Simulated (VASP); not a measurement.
# Si (P6_3/mmc) in VASP: further runs, part 2 of 3

VASP 6.6.1. Earlier steps stand in the parts before.

### Step 4. Single point, PBEsol

Input file INCAR:

```
SYSTEM = Si
  ALGO = Normal
  EDIFF = 1E-6
  ENCUT = 520
  GGA = PS
  ISIF = 2
  ISMEAR = -1
  LASPH = .TRUE.
  LCHARG = .TRUE.
  LELF = .TRUE.
  LREAL = .FALSE.
  LVHAR = .TRUE.
  LWAVE = .FALSE.
  NBANDS = 11
  NELM = 60
  PREC = Accurate
  SIGMA = 0.1
```

Input file KPOINTS:

```
k-points
0
G
  18 18 10
  0 0 0
```

Input file POSCAR:

```
Si
1.0
    2.2454982488      0.0000000000      0.0000000000
   -1.1227491244      1.9446585276      0.0000000000
    0.0000000000      0.0000000000      3.8113810401
Si
2
Direct
    0.3333333333      0.6666666667      0.2500000000
    0.6666666667      0.3333333333      0.7500000000
```

Potentials or basis: VASP PAW PBE potentials, release 64 (Si).

Launch:

```bash
$ cat potpaw_PBE.64/Si/POTCAR > POTCAR
$ mpirun -np 1 vasp_std > vasp.out
```

OUTCAR:

```text
SYSTEM = Si
   EDIFF = 1E-6
   ENCUT = 520
   GGA = PS
   ISIF = 2
   ISMEAR = -1
   LASPH = .TRUE.
   LREAL = .FALSE.
   NELM = 60
   PREC = Accurate

 ion  position               nearest neighbor table
   1  0.333  0.667  0.250-   2 2.30   2 2.30   2 2.30   2 2.30   2 2.30   2 2.30
   2  0.667  0.333  0.750-   1 2.30   1 2.30   1 2.30   1 2.30   1 2.30   1 2.30

  LATTYP: Found a hexagonal cell.
 ALAT       =     2.2454982488
 C/A-ratio  =     1.6973431363

  Lattice vectors:

 A1 = (   2.2454982488,   0.0000000000,   0.0000000000)
 A2 = (  -1.1227491244,   1.9446585276,   0.0000000000)
 A3 = (   0.0000000000,   0.0000000000,   3.8113810401)

Analysis of symmetry for initial positions (statically):
=====================================================================
 Subroutine PRICEL returns:
 Original cell was already a primitive cell.

 Routine SETGRP: Setting up the symmetry group for a
 hexagonal supercell.

 Subroutine GETGRP returns: Found 24 space group operations
 (whereof 12 operations were pure point group operations)
 out of a pool of 24 trial point group operations.

The static configuration has the point symmetry D_3d.
 The point group associated with its full space group is D_6h.

Analysis of symmetry for dynamics (positions and initial velocities):
=====================================================================
 Subroutine PRICEL returns:
 Original cell was already a primitive cell.

 Routine SETGRP: Setting up the symmetry group for a
 hexagonal supercell.

 Subroutine GETGRP returns: Found 24 space group operations
 (whereof 12 operations were pure point group operations)
 out of a pool of 24 trial point group operations.

The dynamic configuration has the point symmetry D_3d.
 The point group associated with its full space group is D_6h.

 Subroutine INISYM returns: Found 24 space group operations
 (whereof 12 operations are pure point group operations),
 and found     1 'primitive' translations

----------------------------------------------------------------------------------------

                                     Primitive cell

  volume of cell :      16.6433

  direct lattice vectors                    reciprocal lattice vectors
     2.245498249  0.000000000  0.000000000     0.445335462  0.257114549  0.000000000
    -1.122749124  1.944658528  0.000000000     0.000000000  0.514229098  0.000000000
     0.000000000  0.000000000  3.811381040     0.000000000  0.000000000  0.262372088

  length of vectors
     2.245498249  2.245498249  3.811381040     0.514229098  0.514229098  0.262372088

  position of ions in fractional coordinates (direct lattice)
     0.333333333  0.666666667  0.250000000
     0.666666667  0.333333333  0.750000000

  ion indices of the primitive-cell ions
   primitive index   ion index
                 1           1
                 2           2

----------------------------------------------------------------------------------------

 KPOINTS: k-points

Automatic generation of k-mesh.
 Grid dimensions read from file:
 generate k-points for:   18   18   10

 Generating k-lattice:

  Cartesian coordinates                     Fractional coordinates (reciprocal lattice)
     0.024740859  0.014284142  0.000000000     0.055555556  0.000000000  0.000000000
     0.000000000  0.028568283  0.000000000     0.000000000  0.055555556  0.000000000
     0.000000000  0.000000000  0.026237209     0.000000000  0.000000000  0.100000000

  Length of vectors
     0.028568283  0.028568283  0.026237209

  Shift w.r.t. Gamma in fractional coordinates (k-lattice)
     0.000000000  0.000000000  0.000000000

 Subroutine IBZKPT returns following result:
 ===========================================

 Found    222 irreducible k-points:

 Following reciprocal coordinates:
            Coordinates               Weight
  0.000000  0.000000  0.000000      1.000000
  0.055556  0.000000  0.000000      6.000000
  0.111111  0.000000  0.000000      6.000000
  0.166667 -0.000000  0.000000      6.000000
  0.222222  0.000000  0.000000      6.000000
  0.277778  0.000000  0.000000      6.000000
[... 16 lines left out ...]
  0.333333  0.111111  0.000000     12.000000
  0.388889  0.111111  0.000000     12.000000
 [... further k-points ...]
   k-points           NKPTS =    222   k-points in BZ     NKDIM =    222   number of bands    NBANDS=     11
   number of dos      NEDOS =    301   number of ions     NIONS =      2
   total plane-waves  NPLWV =   9072
   dimension x,y,z NGX =    18 NGY =   18 NGZ =   28
   dimension x,y,z NGXF=    36 NGYF=   36 NGZF=   56
   ions per type =               2
   NGX,Y,Z   is equivalent  to a cutoff of  13.33, 13.33, 12.21 a.u.
   NGXF,Y,Z  is equivalent  to a cutoff of  26.65, 26.65, 24.43 a.u.
 SYSTEM =  Si
   PREC   = accura    normal or accurate (medium, high low for compatibility)
   ISTART =      0    job   : 0-new  1-cont  2-samecut
   ICHARG =      2    charge: 1-file 2-atom 10-const
   ISPIN  =      1    spin polarized calculation?
   LNONCOLLINEAR =      F non collinear calculations
   LSORBIT =      F    spin-orbit coupling
   LASPH  =      T    aspherical Exc in radial PAW
   ENCUT  =  520.0 eV  38.22 Ry    6.18 a.u.   4.18  4.18  7.09*2*pi/ulx,y,z
   NELM   =     60;   NELMIN=  2; NELMDL= -5     # of ELM steps
   EDIFF  = 0.1E-05   stopping-criterion for ELM
   LREAL  =      F    real-space projection
   EDIFFG = 0.1E-04   stopping-criterion for IOM
   NSW    =      0    number of steps for IOM
   IBRION =     -1    ionic relax: 0-MD 1-quasi-New 2-CG
   NFREE  =      0    steps in history (QN), initial steepest desc. (CG)
   ISIF   =      2    stress and relaxation
   ISYM   =      2    0-nonsym 1-usesym 2-fastsym
   POTIM  = 0.5000    time-step for ionic-motion
   TEBEG  =    0.0;   TEEND  =   0.0 temperature during run
   PSTRESS=    0.0 pullay stress
   NELECT =       8.0000    total number of electrons
   NUPDOWN=      -1.0000    fix difference up-down
   EMIN   =  10.00;   EMAX   =-10.00  energy-range for DOS
   EFERMI =   0.00;   METHOD = LEGACY
   ISMEAR =    -1;   SIGMA  =   0.10  broadening in eV -4-tet -1-fermi 0-gaus
   EFERMI_NEDOS =   21; number of points for ismear=-14 and -15
   IALGO  =     38    algorithm
   IMIX   =      4    mixing-type and parameters
     AMIX     =   0.40;   BMIX     =  1.00
     AMIX_MAG =   1.60;   BMIX_MAG =  1.00
  volume/ion in A,a.u.               =       8.32        56.16
  Fermi-wavevector in a.u.,A,eV,Ry     =   1.282405  2.423395 22.375647  1.644564
  Thomas-Fermi vector in A             =   2.414719
   LORBIT       =      0    0 simple, 1 ext, 2 COOP (PROOUT), +10 PAW based schemes
   GGA     = PS    functional components
   LHFCALC =     F    Hartree Fock is set to
   AEXX    =    0.0000 exact exchange contribution
   IVDW    =     0    specifies the selected vdW correction
   LEPSILON=     F    determine dielectric tensor
   LRPA    =     F    only Hartree local field effects (RPA)
 non-spin polarized calculation
  energy-cutoff  :      520.00
  volume of cell :       16.64
 maximum number of plane-waves:       464
 NGX is ok and might be reduce to    18
   NGX =  9   NGY =  9   NGZ = 15

 number of electron       7.9999999 magnetization

 Free energy of the ion-electron system (eV)
  ---------------------------------------------------
  ext. energy  EPLUGINS =         0.00000000
  ---------------------------------------------------
  free energy    TOTEN  =        -7.22261589 eV

  energy without entropy =       -7.20722814  energy(sigma->0) =       -7.21492202

 E-fermi :  18.9142     XC(G=0): -13.6181

 val. band max:       18.8553943367   @ k =   0.3333   0.3333   0.0000
 cond. band min:      18.9278513258   @ k =   0.3889   0.1111   0.2000
 fundamental gap:      0.0724569891
 Fermi energy:        18.9141905457

 k-point     1 :       0.0000    0.0000    0.0000
  band No.  band energies     occupation
      1      -1.3567      2.00000
      2       7.7646      2.00000
      3       8.8173      2.00000
      4      31.9205      0.00000
      5      32.2686      0.00000
      6      32.2686      0.00000
      7      32.9768      0.00000
      8      32.9768      0.00000
      9      36.8891      0.00000
     10      38.5632      0.00000
     11      39.5387      0.00000
[... 309 lines left out ...]
 k-point    24 :       0.3889    0.1111    0.0000
  band No.  band energies     occupation
      1       6.2768      2.00000
      2      10.0975      2.00000
      3      14.9880      2.00000
      4      16.2152      2.00000
      5      18.7918      1.54554
      6      18.9697      0.72941
      7      23.3423      0.00000
      8      28.7655      0.00000
      9      30.5878      0.00000
     10      32.7501      0.00000
     11      39.2172      0.00000

 [... further k-points ...]
[... 5 lines left out ...]
  --------------------------------------------------------------------------------------
  -------------------------------------------------------------------------------------
  Total       16.7175666     16.7175666     16.7076205      0.0000000      0.0000000      0.0000000
  in kB     1609.3303489   1609.3303489   1608.3728843      0.0000000      0.0000000      0.0000000
  external PRESSURE =    1609.0111941 kB  Pullay stress =       0.0000000 kB

 VOLUME and BASIS-vectors are now :
 -----------------------------------------------------------------------------
  energy-cutoff  :      520.00
  volume of cell :       16.64
      direct lattice vectors                 reciprocal lattice vectors
     2.245498249  0.000000000  0.000000000     0.445335462  0.257114549  0.000000000
    -1.122749124  1.944658528  0.000000000     0.000000000  0.514229098  0.000000000
     0.000000000  0.000000000  3.811381040     0.000000000  0.000000000  0.262372088

 POSITION                                       TOTAL-FORCE (eV/Angst)
 -----------------------------------------------------------------------------------
     -0.00000      1.29644      0.95285         0.000000      0.000000      0.000000
      1.12275      0.64822      2.85854        -0.000000     -0.000000      0.000000
 -----------------------------------------------------------------------------------
    total drift:                                0.000000     -0.000000     -0.000000

  FREE ENERGIE OF THE ION-ELECTRON SYSTEM (eV)
  ---------------------------------------------------
  free  energy   TOTEN  =        -7.2226158877 eV

  energy  without entropy=       -7.2072281442  energy(sigma->0) =       -7.21492202
```

OSZICAR:

```text
N       E                     dE             d eps       ncg     rms          rms(c)
DAV:   1     0.911645721506E+01    0.91165E+01   -0.38847E+03  4916   0.648E+02
DAV:   2    -0.705875612189E+01   -0.16175E+02   -0.15502E+02  6604   0.100E+02
DAV:   3    -0.738287159060E+01   -0.32412E+00   -0.32123E+00  6248   0.107E+01
DAV:   4    -0.738341066574E+01   -0.53908E-03   -0.53903E-03  5843   0.550E-01
DAV:   5    -0.738341144418E+01   -0.77844E-06   -0.77551E-06  6182   0.190E-02    0.111E+01
DAV:   6    -0.728206223801E+01    0.10135E+00   -0.78432E-03  5457   0.533E-01    0.621E+00
DAV:   7    -0.722326402430E+01    0.58798E-01   -0.15728E-02  5303   0.756E-01    0.311E-01
DAV:   8    -0.722262496824E+01    0.63906E-03   -0.24310E-04  6675   0.108E-01    0.410E-02
DAV:   9    -0.722261653307E+01    0.84352E-05   -0.50307E-06  5888   0.147E-02    0.475E-03
DAV:  10    -0.722261588766E+01    0.64541E-06   -0.65416E-07  3953   0.436E-03
   1 F= -.72226159E+01 E0= -.72149220E+01  d E =-.153877E-01
```

Run time: 50 s. Hardware: 1 thread of Intel Xeon 8259CL, shared host; peak memory 0.14 GiB.

Results:

* Free energy: -7.2226 eV
* Pressure: 160.9 GPa
* Band gap on the k mesh: zero (band 4 reaches 31.92 eV, above the bottom of band 5 at 15.51 eV)

Levels at points of the mesh, in eV from the Fermi level:
| k point | band 1 | band 2 | band 3 | band 4 | band 5 | band 6 | band 7 | band 8 |
| --- | --- | --- | --- | --- | --- | --- | --- | --- |
| (0.00, 0.00, 0.00) | -20.27 | -11.15 | -10.10 | 13.01 | 13.35 | 13.35 | 14.06 | 14.06 |
| (0.50, 0.00, 0.00) | -11.28 | -10.95 | -2.71 | -2.02 | -1.62 | -0.63 | 6.43 | 9.83 |
| (0.00, 0.00, 0.50) | -17.81 | -17.81 | 0.74 | 0.74 | 14.37 | 14.37 | 14.37 | 14.37 |
| (0.50, 0.00, 0.50) | -9.60 | -9.60 | -7.69 | -7.69 | 6.86 | 6.86 | 8.37 | 8.37 |

Caveat: the PAW data sets were made with another functional, which shifts forces and pressure a little.

(Continued in part 3 of 3.)
